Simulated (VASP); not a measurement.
A convergence study with VASP on KI (rock salt): one setting is varied, all else stays as given below, so the limit is that of these other settings. The cell's lengths are 1 % over those of the tabulated start and one atom is moved, so it is off equilibrium.

```xyz
2
Lattice="0.0000 3.5703 3.5703 3.5703 0.0000 3.5703 3.5703 3.5703 0.0000" Properties=species:S:1:pos:R:3 pbc="T T T"
K      0.0000     0.0000     0.0000
I      3.6310     3.5703     3.5703
```

The numbers are results of PBE GGA, VASP's PBE PAW potentials (set 64) (plane waves; VASP), not measurements. The tightest run used: 1000 eV cut-off, 7×7×7 Γ-centred mesh, Gaussian smearing of 0.050 eV, potentials K_sv I.

The reference is ENCUT = 1000, which took about 5 core-minutes. Times come from single runs on busy shared machines, so they are rough: good to a factor of about 2.

Q: Of the settings ENCUT = 150; ENCUT = 200; ENCUT = 250; ENCUT = 300; ENCUT = 350; ENCUT = 400; ENCUT = 450; ENCUT = 500; ENCUT = 550; ENCUT = 600; ENCUT = 650; ENCUT = 700; ENCUT = 750; ENCUT = 800; ENCUT = 850; ENCUT = 1000, which is the lowest that keeps the difference from the reference in the stress, largest component (GPa) within 0.5 from there on, and what does it cost?

A: ENCUT = 250; its cost over the reference is about 1/10.
```json
[
 {"setting": "ENCUT = 150", "difference in the stress, largest component (GPa)": "10.80", "cost over the reference": "about 1/30"},
 {"setting": "ENCUT = 200", "difference in the stress, largest component (GPa)": "0.63", "cost over the reference": "about 1/20"},
 {"setting": "ENCUT = 250", "difference in the stress, largest component (GPa)": "0.08", "cost over the reference": "about 1/10"},
 {"setting": "ENCUT = 300", "difference in the stress, largest component (GPa)": "0.12", "cost over the reference": "about 1/7"},
 {"setting": "ENCUT = 350", "difference in the stress, largest component (GPa)": "0.06", "cost over the reference": "about 1/8"},
 {"setting": "ENCUT = 400", "difference in the stress, largest component (GPa)": "0.01", "cost over the reference": "about 1/4"},
 {"setting": "ENCUT = 450", "difference in the stress, largest component (GPa)": "0.01", "cost over the reference": "about 1/4"},
 {"setting": "ENCUT = 500", "difference in the stress, largest component (GPa)": "0.01", "cost over the reference": "about 1/3"},
 {"setting": "ENCUT = 550", "difference in the stress, largest component (GPa)": "0.01", "cost over the reference": "about 1/3"},
 {"setting": "ENCUT = 600", "difference in the stress, largest component (GPa)": "0.01", "cost over the reference": "about 1/3"},
 {"setting": "ENCUT = 650", "difference in the stress, largest component (GPa)": "0.00", "cost over the reference": "about 1/2"},
 {"setting": "ENCUT = 700", "difference in the stress, largest component (GPa)": "0.00", "cost over the reference": "within a factor of 2"},
 {"setting": "ENCUT = 750", "difference in the stress, largest component (GPa)": "0.00", "cost over the reference": "within a factor of 2"},
 {"setting": "ENCUT = 800", "difference in the stress, largest component (GPa)": "0.00", "cost over the reference": "about 1/2"},
 {"setting": "ENCUT = 850", "difference in the stress, largest component (GPa)": "0.00", "cost over the reference": "within a factor of 2"},
 {"setting": "ENCUT = 1000", "difference in the stress, largest component (GPa)": "0.00", "cost over the reference": "reference"}
]
```

Left out are rungs that failed or repeat a setting and relaxations that didn't move; long series are thinned to 24 rows.

The compound is KI in the rock salt structure. The cell was not relaxed at this level, it is distorted from the ideal structure.
